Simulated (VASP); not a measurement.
Computed with PBE GGA, VASP's PBE PAW potentials (set 64) (plane waves; VASP).

A VASP calculation is set up with these files.

INCAR:
```
ALGO = Normal
EDIFF = 1E-6
ENCUT = 300
GGA = PE
ISIF = 2
ISMEAR = 0
ISPIN = 2
LASPH = .TRUE.
LCHARG = .FALSE.
LMAXMIX = 4
LORBIT = 11
LREAL = .FALSE.
LWAVE = .FALSE.
MAGMOM = 4.0 -4.0 4.0 2.0 -2.0 2.0 -2.0 -2.0 -2.0 2.0 -2.0 2.0
NELM = 100
PREC = Accurate
SIGMA = 0.05
SYSTEM = FeNi3
```

File POSCAR:
```
FeNi3
1
    3.5145000000     0.0000000000     0.0000000000
    0.0000000000     4.9702530000     0.0000000000
    0.0000000000     0.0000000000    16.2755000000
Fe Ni
3 9
Direct
  0.0000000000   0.4581630000   0.3843260000
  0.0000000000   0.9581630000   0.5385580000
  0.0000000000   0.4581630000   0.6927900000
  0.5000000000   0.2081630000   0.3072100000
  0.5000000000   0.7081630000   0.3072100000
  0.0000000000   0.9581630000   0.3843260000
  0.5000000000   0.7081630000   0.4614420000
  0.5000000000   0.2081630000   0.4614420000
  0.0000000000   0.4581630000   0.5385580000
  0.5000000000   0.2081630000   0.6156740000
  0.5000000000   0.7081630000   0.6156740000
  0.0000000000   0.9581630000   0.6927900000
```

File KPOINTS:
```
Automatic mesh
0
Gamma
5 3 1
0 0 0
```

POTCAR, in this order: Fe Ni (PBE.64 set). Program: vasp_std.

Output

OSZICAR:
```
       N       E                     dE             d eps       ncg     rms          rms(c)
DAV:   1     0.708838123376E+03    0.70884E+03   -0.37225E+04  1664   0.127E+03
DAV:   2    -0.128615035360E+02   -0.72170E+03   -0.69529E+03  1656   0.344E+02
DAV:   3    -0.750971785094E+02   -0.62236E+02   -0.57363E+02  1766   0.133E+02
DAV:   4    -0.785818580848E+02   -0.34847E+01   -0.33196E+01  2031   0.302E+01
DAV:   5    -0.787132863830E+02   -0.13143E+00   -0.13102E+00  2188   0.590E+00    0.382E+01
DAV:   6    -0.881125240731E+02   -0.93992E+01   -0.15683E+02  2196   0.148E+02    0.710E+01
DAV:   7    -0.796198183871E+02    0.84927E+01   -0.14551E+02  1985   0.171E+02    0.415E+01
DAV:   8    -0.961652732220E+02   -0.16545E+02   -0.10896E+02  2478   0.142E+02    0.803E+01
DAV:   9    -0.718656808694E+02    0.24300E+02   -0.56834E+01  2515   0.725E+01    0.307E+01
DAV:  10    -0.721161077305E+02   -0.25043E+00   -0.54876E+01  2664   0.846E+01    0.407E+01
DAV:  11    -0.691656071077E+02    0.29505E+01   -0.39996E+01  2790   0.680E+01    0.220E+01
DAV:  12    -0.677945738373E+02    0.13710E+01   -0.15650E+01  2574   0.652E+01    0.175E+01
DAV:  13    -0.682744936021E+02   -0.47992E+00   -0.91670E+00  2646   0.433E+01    0.159E+01
DAV:  14    -0.678704384187E+02    0.40406E+00   -0.23531E+00  2317   0.223E+01    0.133E+01
DAV:  15    -0.678698555424E+02    0.58288E-03   -0.54118E-01  1996   0.941E+00    0.118E+01
DAV:  16    -0.678918265209E+02   -0.21971E-01   -0.17880E-01  1843   0.590E+00    0.110E+01
DAV:  17    -0.680371330613E+02   -0.14531E+00   -0.42867E-01  2837   0.970E+00    0.900E+00
DAV:  18    -0.682358632692E+02   -0.19873E+00   -0.10477E+00  2650   0.172E+01    0.674E+00
DAV:  19    -0.686272270749E+02   -0.39136E+00   -0.15826E+00  2496   0.187E+01    0.709E+00
DAV:  20    -0.683973911936E+02    0.22984E+00   -0.65695E-01  2262   0.135E+01    0.317E+00
DAV:  21    -0.685285345446E+02   -0.13114E+00   -0.23074E-01  2119   0.626E+00    0.308E+00
DAV:  22    -0.686317436192E+02   -0.10321E+00   -0.23347E-01  2074   0.881E+00    0.333E+00
DAV:  23    -0.688352078417E+02   -0.20346E+00   -0.17329E-01  2051   0.588E+00    0.305E+00
DAV:  24    -0.689084962191E+02   -0.73288E-01   -0.13111E-01  2173   0.575E+00    0.217E+00
DAV:  25    -0.690354380729E+02   -0.12694E+00   -0.74518E-02  1830   0.340E+00    0.129E+00
DAV:  26    -0.691763681697E+02   -0.14093E+00   -0.85716E-02  1913   0.244E+00    0.102E+00
DAV:  27    -0.692171131887E+02   -0.40745E-01   -0.34965E-02  1986   0.272E+00    0.967E-01
DAV:  28    -0.692512476258E+02   -0.34134E-01   -0.20216E-02  1836   0.161E+00    0.670E-01
DAV:  29    -0.692840818603E+02   -0.32834E-01   -0.13916E-02  1717   0.714E-01    0.585E-01
DAV:  30    -0.693229857485E+02   -0.38904E-01   -0.17015E-02  1896   0.876E-01    0.602E-01
DAV:  31    -0.693302970489E+02   -0.73113E-02   -0.58194E-03  2116   0.769E-01    0.345E-01
DAV:  32    -0.693346465810E+02   -0.43495E-02   -0.30367E-03  1963   0.473E-01    0.266E-01
DAV:  33    -0.693369032374E+02   -0.22567E-02   -0.99895E-04  2095   0.301E-01    0.183E-01
DAV:  34    -0.693387149347E+02   -0.18117E-02   -0.66444E-04  2051   0.294E-01    0.103E-01
DAV:  35    -0.693394674292E+02   -0.75249E-03   -0.23473E-04  1951   0.154E-01    0.700E-02
DAV:  36    -0.693401967310E+02   -0.72930E-03   -0.17935E-04  1990   0.116E-01    0.419E-02
DAV:  37    -0.693407931443E+02   -0.59641E-03   -0.12422E-04  1914   0.687E-02    0.380E-02
DAV:  38    -0.693413541025E+02   -0.56096E-03   -0.13879E-04  1862   0.672E-02    0.278E-02
DAV:  39    -0.693415820565E+02   -0.22795E-03   -0.54996E-05  1980   0.387E-02    0.219E-02
DAV:  40    -0.693417217700E+02   -0.13971E-03   -0.17781E-05  1810   0.273E-02    0.132E-02
DAV:  41    -0.693418860008E+02   -0.16423E-03   -0.22020E-05  1698   0.188E-02    0.937E-03
DAV:  42    -0.693419851136E+02   -0.99113E-04   -0.15657E-05  1547   0.134E-02    0.585E-03
DAV:  43    -0.693420591119E+02   -0.73998E-04   -0.18524E-05  1519   0.115E-02    0.359E-03
DAV:  44    -0.693420924194E+02   -0.33307E-04   -0.97525E-06  1507   0.588E-03    0.313E-03
DAV:  45    -0.693421009668E+02   -0.85475E-05   -0.15391E-06  1293   0.566E-03    0.166E-03
DAV:  46    -0.693421049981E+02   -0.40313E-05   -0.65643E-07  1164   0.289E-03    0.125E-03
DAV:  47    -0.693421069193E+02   -0.19212E-05   -0.28726E-07  1039   0.220E-03    0.779E-04
DAV:  48    -0.693421076684E+02   -0.74913E-06   -0.13161E-07  1010   0.159E-03
   1 F= -.69342108E+02 E0= -.69333236E+02  d E =-.177426E-01  mag=     5.8637
```

File OUTCAR:
```
------------------------ aborting loop because EDIFF is reached ----------------------------------------
  FORCE on cell =-STRESS in cart. coord.  units (eV):
  Direction    XX          YY          ZZ          XY          YZ          ZX
  --------------------------------------------------------------------------------------
  Total       -6.0496700     -2.9360913     -3.0776276      0.0000000     -0.0001625      0.0000000
  in kB      -34.0930523    -16.5464087    -17.3440401      0.0000000     -0.0009157      0.0000000
  external PRESSURE =     -22.6611671 kB  Pullay stress =       0.0000000 kB
  volume of cell :      284.30
      direct lattice vectors                 reciprocal lattice vectors
     3.514500000  0.000000000  0.000000000     0.284535496  0.000000000  0.000000000
     0.000000000  4.970253000  0.000000000     0.000000000  0.201197001  0.000000000
     0.000000000  0.000000000 16.275500000     0.000000000  0.000000000  0.061442045
 POSITION                                       TOTAL-FORCE (eV/Angst)
 -----------------------------------------------------------------------------------
      0.00000      2.27719      6.25510         0.000000      0.001739     -0.675353
      0.00000      4.76231      8.76530         0.000000      0.001383      0.151100
      0.00000      2.27719     11.27550         0.000000      0.002102     -0.642917
      1.75725      1.03462      5.00000         0.000000      0.156870      0.566888
      1.75725      3.51975      5.00000         0.000000     -0.158404      0.566863
      0.00000      4.76231      6.25510         0.000000     -0.000623     -0.464845
      1.75725      3.51975      7.51020         0.000000     -0.030037     -0.126456
      1.75725      1.03462      7.51020         0.000000      0.029274     -0.126453
      0.00000      2.27719      8.76530         0.000000     -0.000337      0.205507
      1.75725      1.03462     10.02040         0.000000      0.123995      0.594036
      1.75725      3.51975     10.02040         0.000000     -0.125317      0.594006
      0.00000      4.76231     11.27550         0.000000     -0.000646     -0.642377
 -----------------------------------------------------------------------------------
    total drift:                               -0.000000     -0.000715     -0.000330
  FREE ENERGIE OF THE ION-ELECTRON SYSTEM (eV)
  ---------------------------------------------------
  free  energy   TOTEN  =       -69.3421076684 eV

  energy  without entropy=      -69.3243650399  energy(sigma->0) =      -69.33323635

 total charge

# of ion       s       p       d       tot
------------------------------------------
    1        0.476   0.481   6.106   7.063
    2        0.480   0.513   6.097   7.090
    3        0.460   0.325   6.051   6.835
    4        0.472   0.299   8.326   9.097
    5        0.472   0.299   8.326   9.097
    6        0.501   0.479   8.317   9.297
    7        0.508   0.510   8.339   9.357
    8        0.508   0.510   8.339   9.357
    9        0.509   0.512   8.340   9.361
   10        0.507   0.490   8.319   9.316
   11        0.507   0.490   8.319   9.316
   12        0.473   0.309   8.345   9.128
--------------------------------------------------
tot          5.871   5.218  93.223 104.312

 magnetization (x)

# of ion       s       p       d       tot
------------------------------------------
    1        0.015  -0.000   2.847   2.862
    2       -0.024  -0.024  -2.918  -2.966
    3        0.037   0.010   3.098   3.146
    4       -0.011  -0.017   0.728   0.700
    5       -0.011  -0.017   0.728   0.700
    6       -0.010  -0.023   0.346   0.313
    7       -0.003  -0.010   0.119   0.106
    8       -0.003  -0.010   0.119   0.106
    9       -0.003  -0.010   0.097   0.083
   10       -0.004  -0.014   0.255   0.237
   11       -0.004  -0.014   0.255   0.237
   12       -0.006  -0.016   0.369   0.347
--------------------------------------------------
tot         -0.026  -0.145   6.043   5.872
```
(Selected blocks of OUTCAR.)

At this cut-off the stress carries a Pulay error, which pulls relaxed volumes low. The cell holds a wide vacuum, so values per volume refer to the whole cell.

The cell is an unrelaxed sheet with vacuum, built from a generated structure. The moments were started opposed, and the run ends with one Fe reversed against the other two. Bulk FeNi3 is a ferromagnet, so this energy and these forces belong to the order that the run reached, which need not be the ground state. It is not the order that was set: the Ni moments started with mixed signs and all end positive.
